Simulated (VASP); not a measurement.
OSZICAR of a VASP run on CsI (space group Pm-3m):

OSZICAR:
```
       N       E                     dE             d eps       ncg     rms          rms(c)
DAV:   1     0.740993915196E+02    0.74099E+02   -0.46332E+03   480   0.725E+02
DAV:   2    -0.490876149737E-01   -0.74148E+02   -0.69568E+02   696   0.141E+02
DAV:   3    -0.550108215108E+01   -0.54520E+01   -0.54371E+01   584   0.436E+01
DAV:   4    -0.556889358632E+01   -0.67811E-01   -0.67797E-01   608   0.620E+00
DAV:   5    -0.556958806235E+01   -0.69448E-03   -0.69443E-03   596   0.620E-01    0.158E+00
DAV:   6    -0.545041913430E+01    0.11917E+00   -0.16259E-01   540   0.191E+00    0.122E+00
DAV:   7    -0.542589928827E+01    0.24520E-01   -0.13805E-01   560   0.181E+00    0.599E-01
DAV:   8    -0.542928166232E+01   -0.33824E-02   -0.95616E-03   552   0.625E-01    0.846E-02
DAV:   9    -0.542966684416E+01   -0.38518E-03   -0.87114E-04   584   0.197E-01    0.759E-02
DAV:  10    -0.542975773051E+01   -0.90886E-04   -0.12988E-04   564   0.757E-02    0.132E-02
DAV:  11    -0.542975571395E+01    0.20166E-05   -0.37186E-05   568   0.309E-02    0.565E-03
DAV:  12    -0.542975610664E+01   -0.39270E-06   -0.36339E-06   564   0.130E-02
   1 F= -.54297561E+01 E0= -.54297561E+01  d E =-.542976E+01
       N       E                     dE             d eps       ncg     rms          rms(c)
DAV:   1    -0.551962641395E+01   -0.89871E-01   -0.14922E+00   484   0.693E+00    0.128E+00
DAV:   2    -0.545702924876E+01    0.62597E-01   -0.85806E-02   492   0.169E+00    0.547E-01
DAV:   3    -0.543931252466E+01    0.17717E-01   -0.56021E-02   492   0.130E+00    0.315E-01
DAV:   4    -0.543926809942E+01    0.44425E-04   -0.59168E-04   540   0.169E-01    0.279E-01
DAV:   5    -0.543915435740E+01    0.11374E-03   -0.52428E-04   552   0.137E-01    0.276E-02
DAV:   6    -0.543913724529E+01    0.17112E-04   -0.57054E-05   548   0.426E-02    0.274E-02
DAV:   7    -0.543913013198E+01    0.71133E-05   -0.10389E-05   576   0.217E-02    0.501E-02
DAV:   8    -0.543913249280E+01   -0.23608E-05   -0.14602E-06   372   0.792E-03    0.758E-03
DAV:   9    -0.543913419115E+01   -0.16984E-05   -0.75162E-07   296   0.516E-03    0.109E-02
DAV:  10    -0.543913343653E+01    0.75462E-06   -0.12690E-07   292   0.273E-03
   2 F= -.54391334E+01 E0= -.54391334E+01  d E =-.937733E-02
       N       E                     dE             d eps       ncg     rms          rms(c)
DAV:   1    -0.555843130103E+01   -0.11930E+00   -0.21490E+00   484   0.826E+00    0.153E+00
DAV:   2    -0.546764637906E+01    0.90785E-01   -0.12587E-01   492   0.203E+00    0.654E-01
DAV:   3    -0.544224768226E+01    0.25399E-01   -0.80630E-02   492   0.155E+00    0.376E-01
DAV:   4    -0.544218034077E+01    0.67341E-04   -0.84351E-04   544   0.202E-01    0.334E-01
DAV:   5    -0.544201005951E+01    0.17028E-03   -0.77959E-04   544   0.166E-01    0.336E-02
DAV:   6    -0.544198623717E+01    0.23822E-04   -0.88877E-05   528   0.520E-02    0.349E-02
DAV:   7    -0.544197794609E+01    0.82911E-05   -0.14126E-05   560   0.253E-02    0.605E-02
DAV:   8    -0.544198065703E+01   -0.27109E-05   -0.17030E-06   396   0.870E-03    0.113E-02
DAV:   9    -0.544198294808E+01   -0.22910E-05   -0.87535E-07   276   0.571E-03    0.133E-02
DAV:  10    -0.544198209230E+01    0.85577E-06   -0.14951E-07   260   0.293E-03
   3 F= -.54419821E+01 E0= -.54419821E+01  d E =-.122260E-01
       N       E                     dE             d eps       ncg     rms          rms(c)
DAV:   1    -0.544508988109E+01   -0.31069E-02   -0.55482E-02   484   0.134E+00    0.249E-01
DAV:   2    -0.544274576031E+01    0.23441E-02   -0.32142E-03   488   0.325E-01    0.105E-01
DAV:   3    -0.544209989120E+01    0.64587E-03   -0.20594E-03   492   0.247E-01    0.614E-02
DAV:   4    -0.544209988865E+01    0.25466E-08   -0.23201E-05   544   0.335E-02    0.506E-02
DAV:   5    -0.544209901458E+01    0.87407E-06   -0.18789E-05   540   0.258E-02    0.508E-03
DAV:   6    -0.544209966435E+01   -0.64977E-06   -0.18419E-06   368   0.782E-03
   4 F= -.54420997E+01 E0= -.54420997E+01  d E =-.123436E-01
```

Q: Which electronic solver shows in the log?

A: It is blocked Davidson (ALGO = Normal, or the opening steps of other solvers). The INCAR had ALGO = Normal.

Q: Can the final energy be trusted as converged?

A: Self-consistency was reached. It stopped with EDIFF = 1E-6, NELM = 100, NSW = 50 and EDIFFG = -0.01 after 4 ionic steps (PBE GGA, plane waves, VASP's PBE PAW potentials (set 64)). At this cut-off the stress carries a Pulay error, which pulls relaxed volumes low. Energy and stress use the plane-wave basis of the starting cell.

The structure comes from a computed database's CsI entry; how it stands against other phases isn't given here. This run relaxes it. Symmetry was kept, so distortions that lower it aren't found. The run is one of a series of settings (EDIFFG = -0.01, IBRION = 2, ISIF = 3, NSW = 50 against the base run), some of them coarse on purpose.
